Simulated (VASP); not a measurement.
All values below come from LDA (Ceperley-Alder, Perdew-Zunger), VASP's LDA PAW potentials (set 64) (plane waves; VASP).

VASP ran on this input.

KPOINTS:
```
Automatic
0
Gamma
5 5 4
0 0 0
```

**POSCAR**
```
CdTe
1.0
  4.6241929755   0.0000000000   0.0000000000
  0.0000000000   4.5335225250   0.0000000000
  0.0000000000   0.0000000000   6.3475925963
Cd Te
2 2
Cartesian
  0.0000000000   0.0000000000   0.0000000000
  2.3120964877   2.2667612625   3.1737962982
  2.3120964877   0.0000000000   1.5868981491
  0.0000000000   2.2667612625   4.7606944472
```

INCAR:
```
! general
SYSTEM              = CdTe
PREC                = Accurate
ENCUT               = 500
LREAL               = .FALSE.
LASPH               = .TRUE.   ! aspherical one-centre terms

! electronic loop
EDIFF               = 1E-6   ! SCF stop (eV)
NELM                = 100   ! most electronic steps
ALGO                = Normal
LMAXMIX             = 4   ! l cut-off of mixed one-centre charges

! smearing
ISMEAR              = 0   ! Gaussian
SIGMA               = 0.05   ! width (eV)

! ions
IBRION              = 2
NSW                 = 30   ! most ionic steps
ISIF                = 3   ! ions, shape and volume
EDIFFG              = -0.01

! output
LWAVE               = .FALSE.
LCHARG              = .FALSE.

! other
LATTICE_CONSTRAINTS = .FALSE. .FALSE. .TRUE.
```

POTCAR, in this order: Cd Te (LDA.64 set). Program: vasp_std.

The run wrote:

File OSZICAR:
```
       N       E                     dE             d eps       ncg     rms          rms(c)
DAV:   1     0.227796409176E+03    0.22780E+03   -0.16195E+04  1188   0.139E+03
DAV:   2    -0.577388094281E+00   -0.22837E+03   -0.22362E+03  1326   0.332E+02
DAV:   3    -0.124097931296E+02   -0.11832E+02   -0.11806E+02  1422   0.767E+01
DAV:   4    -0.125675541680E+02   -0.15776E+00   -0.15771E+00  1500   0.774E+00
DAV:   5    -0.125691499143E+02   -0.15957E-02   -0.15957E-02  1446   0.804E-01    0.865E+00
DAV:   6    -0.121257238661E+02    0.44343E+00   -0.10658E+00  1282   0.113E+01    0.675E+00
DAV:   7    -0.120860361974E+02    0.39688E-01   -0.36210E-01  1278   0.337E+00    0.226E+00
DAV:   8    -0.120811199317E+02    0.49163E-02   -0.35650E-02  1284   0.221E+00    0.790E-01
DAV:   9    -0.120807161945E+02    0.40374E-03   -0.36985E-03  1368   0.637E-01    0.223E-01
DAV:  10    -0.120805819644E+02    0.13423E-03   -0.52635E-04  1322   0.223E-01    0.768E-02
DAV:  11    -0.120805802588E+02    0.17056E-05   -0.22582E-04  1290   0.142E-01    0.250E-02
DAV:  12    -0.120805776736E+02    0.25852E-05   -0.24048E-05  1314   0.536E-02    0.160E-02
DAV:  13    -0.120805783647E+02   -0.69112E-06   -0.37992E-06  1276   0.943E-03
   1 F= -.12080578E+02 E0= -.12080578E+02  d E =-.120806E+02
       N       E                     dE             d eps       ncg     rms          rms(c)
DAV:   1    -0.120823658605E+02   -0.17882E-02   -0.74498E-01  1212   0.549E+00    0.197E-01
DAV:   2    -0.120828404531E+02   -0.47459E-03   -0.63022E-03  1404   0.535E-01    0.531E-02
DAV:   3    -0.120828242599E+02    0.16193E-04   -0.87157E-05  1314   0.706E-02    0.365E-02
DAV:   4    -0.120828171742E+02    0.70857E-05   -0.17871E-05  1392   0.301E-02    0.106E-02
DAV:   5    -0.120828171528E+02    0.21432E-07   -0.13405E-06   760   0.102E-02
   2 F= -.12082817E+02 E0= -.12082817E+02  d E =-.223879E-02
       N       E                     dE             d eps       ncg     rms          rms(c)
DAV:   1    -0.120828296082E+02   -0.12434E-04   -0.15154E+00  1212   0.782E+00    0.281E-01
DAV:   2    -0.120837909706E+02   -0.96136E-03   -0.12798E-02  1404   0.763E-01    0.760E-02
DAV:   3    -0.120837585348E+02    0.32436E-04   -0.17733E-04  1290   0.102E-01    0.523E-02
DAV:   4    -0.120837442494E+02    0.14285E-04   -0.35274E-05  1374   0.425E-02    0.153E-02
DAV:   5    -0.120837442173E+02    0.32094E-07   -0.29116E-06  1026   0.146E-02
   3 F= -.12083744E+02 E0= -.12083744E+02  d E =-.316585E-02
       N       E                     dE             d eps       ncg     rms          rms(c)
DAV:   1    -0.120837561351E+02   -0.11886E-04   -0.31374E-02  1200   0.113E+00    0.399E-02
DAV:   2    -0.120837759234E+02   -0.19788E-04   -0.26251E-04  1410   0.111E-01    0.112E-02
DAV:   3    -0.120837752000E+02    0.72341E-06   -0.36169E-06  1144   0.143E-02
   4 F= -.12083775E+02 E0= -.12083775E+02  d E =-.319684E-02
```

File OUTCAR:
```
------------------------ aborting loop because EDIFF is reached ----------------------------------------
  FORCE on cell =-STRESS in cart. coord.  units (eV):
  Direction    XX          YY          ZZ          XY          YZ          ZX
  --------------------------------------------------------------------------------------
  Total       -0.5855029      0.1204254      0.0046517      0.0000000      0.0000000      0.0000000
  in kB       -7.0564678      1.4513647      0.0560619      0.0000000      0.0000000      0.0000000
  external PRESSURE =      -1.8496804 kB  Pullay stress =       0.0000000 kB
  volume of cell :      132.94
      direct lattice vectors                 reciprocal lattice vectors
     4.624192975  0.000000000  0.000000000     0.216253951  0.000000000  0.000000000
     0.000000000  4.533522525  0.000000000     0.000000000  0.220579030  0.000000000
     0.000000000  0.000000000  6.341332922     0.000000000  0.000000000  0.157695553
  FREE ENERGIE OF THE ION-ELECTRON SYSTEM (eV)
  ---------------------------------------------------
  free  energy   TOTEN  =       -12.0837752000 eV

  energy  without entropy=      -12.0837752000  energy(sigma->0) =      -12.08377520

 reached required accuracy - stopping structural energy minimisation
```
(Selected blocks of OUTCAR.)

**CONTCAR**
```
CdTe
   1.00000000000000
     4.6241929754999997    0.0000000000000000    0.0000000000000000
     0.0000000000000000    4.5335225250000004    0.0000000000000000
     0.0000000000000000    0.0000000000000000    6.3413329215038168
  Cd              Te
     2     2
Direct
     0.0000000000000000    0.0000000000000000    0.0020658600941794
     0.5000000000000000    0.5000000000000000    0.5020658600941794
     0.5000000000000000    0.0000000000000000    0.2479341399058206
     0.0000000000000000    0.5000000000000000    0.7479341399058206
```

The compound is CdTe in the zinc blende structure. This cell is a film held at an in-plane strain of +2 % and +0 %. Symmetry was kept, so distortions that lower it aren't found.
